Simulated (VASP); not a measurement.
Calculation: rev-vdW-DF2, VASP's PBE PAW potentials (set 64) (plane waves; VASP).

Input for VASP

File POSCAR:
```
SnS2
1
    1.8451937216    -3.1959695610     0.0000000000
    1.8451937216     3.1959695610    -0.0000000000
    0.0000000000    -0.0000000000     5.8736450099
Sn S
1 2
Direct
  1.0000000000   0.0000000000   0.0000000000
  0.3333330000   0.6666670000   0.2524743180
  0.6666670000   0.3333330000   0.7475256820
```

INCAR:
```
# general
SYSTEM   = SnS2
PREC     = Accurate
ENCUT    = 520   # plane-wave cut-off (eV)
LREAL    = .False.   # projection in real space or not
LASPH    = .True.   # aspherical one-centre terms
ICHARG   = 11   # fixed density

# electronic loop
EDIFF    = 1E-7
NELM     = 100   # most electronic steps
ALGO     = Normal
LMAXMIX  = 4

# smearing
ISMEAR   = 0   # Gaussian
SIGMA    = 0.05

# functional
GGA      = MK
LUSE_VDW = .True.
AGGAC    = 0.0
PARAM1   = 0.1234568
PARAM2   = 0.7114
ZAB_VDW  = -1.8867

# output
LWAVE    = .False.
LCHARG   = .False.
LORBIT   = 11   # lm-projected
```

KPOINTS:
```
k-points along high-symmetry lines
10
Line-mode
Reciprocal
  0.000000   0.000000   0.000000 ! GAMMA
  0.500000  -0.000000   0.000000 ! M

  0.500000  -0.000000   0.000000 ! M
  0.333333   0.333333   0.000000 ! K

  0.333333   0.333333   0.000000 ! K
  0.000000   0.000000   0.000000 ! GAMMA

  0.000000   0.000000   0.000000 ! GAMMA
  0.000000   0.000000   0.500000 ! A

  0.000000   0.000000   0.500000 ! A
  0.500000  -0.000000   0.500000 ! L

  0.500000  -0.000000   0.500000 ! L
  0.333333   0.333333   0.500000 ! H

  0.333333   0.333333   0.500000 ! H
  0.000000   0.000000   0.500000 ! A

  0.500000  -0.000000   0.500000 ! L
  0.500000  -0.000000   0.000000 ! M

  0.333333   0.333333   0.500000 ! H
  0.333333   0.333333   0.000000 ! K
```

POTCAR, in this order: Sn_d S (PBE.64 set). Program: vasp_std. Read from the step before: CHGCAR.

What VASP printed:

File OSZICAR:
```
       N       E                     dE             d eps       ncg     rms          rms(c)
DAV:   1     0.207487471071E+03    0.20749E+03   -0.12879E+04  3090   0.182E+03
DAV:   2     0.154185383516E+02   -0.19207E+03   -0.18844E+03  3390   0.413E+02
DAV:   3    -0.610735972340E+01   -0.21526E+02   -0.20580E+02  3863   0.124E+02
DAV:   4    -0.685742531587E+01   -0.75007E+00   -0.74885E+00  3850   0.237E+01
DAV:   5    -0.687773320558E+01   -0.20308E-01   -0.20303E-01  4586   0.395E+00
DAV:   6    -0.687802479008E+01   -0.29158E-03   -0.29158E-03  4130   0.391E-01
DAV:   7    -0.687803229328E+01   -0.75032E-05   -0.75032E-05  4727   0.622E-02
DAV:   8    -0.687803236289E+01   -0.69611E-07   -0.69625E-07  4119   0.578E-03
   1 F= -.68780324E+01 E0= -.68780324E+01  d E =-.433284E-13
```

File OUTCAR:
```
 val. band max:        4.4704885168   @ k =   0.0741   0.0741   0.0000

 cond. band min:       5.6776416354   @ k =   0.5000   0.0000   0.3333



 k-point     1 :       0.0000    0.0000    0.0000
  band No.  band energies     occupation
      1     -16.5248      2.00000
      2     -16.5248      2.00000
      3     -16.4843      2.00000
      4     -16.4614      2.00000
      5     -16.4614      2.00000
      6      -9.1925      2.00000
      7      -7.2047      2.00000
      8      -1.2420      2.00000
      9       3.7645      2.00000
     10       3.7645      2.00000
     11       4.0174      2.00000
     12       4.0174      2.00000
     13       4.4591      2.00000
     14       6.0072      0.00000
     15       7.9528      0.00000
     16       9.7042      0.00000
     17       9.7042      0.00000

 k-point     2 :       0.0556    0.0000    0.0000
  band No.  band energies     occupation
      1     -16.5264      2.00000
      2     -16.5231      2.00000
      3     -16.4831      2.00000
      4     -16.4626      2.00000
      5     -16.4613      2.00000
      6      -9.1592      2.00000
      7      -7.1822      2.00000
      8      -1.2321      2.00000
      9       3.3842      2.00000
     10       3.6045      2.00000
     11       3.9114      2.00000
     12       4.1146      2.00000
     13       4.4669      2.00000
     14       6.2553      0.00000
     15       8.1435      0.00000
     16       9.5921      0.00000
     17       9.7670      0.00000

 k-point     3 :       0.1111    0.0000    0.0000
  band No.  band energies     occupation
      1     -16.5314      2.00000
      2     -16.5183      2.00000
      3     -16.4794      2.00000
      4     -16.4657      2.00000
      5     -16.4610      2.00000
      6      -9.0598      2.00000
      7      -7.1172      2.00000
      8      -1.2096      2.00000
      9       2.6788      2.00000
     10       3.3253      2.00000
     11       3.5285      2.00000
     12       4.2180      2.00000
...
```

The density is held fixed in this step, so its total energy and stress have no physical meaning. Unless said otherwise, spin-orbit coupling is left out, though it shifts the bands of the heavy elements here.

The compound is SnS2 in the 1T layered structure. It was relaxed first.
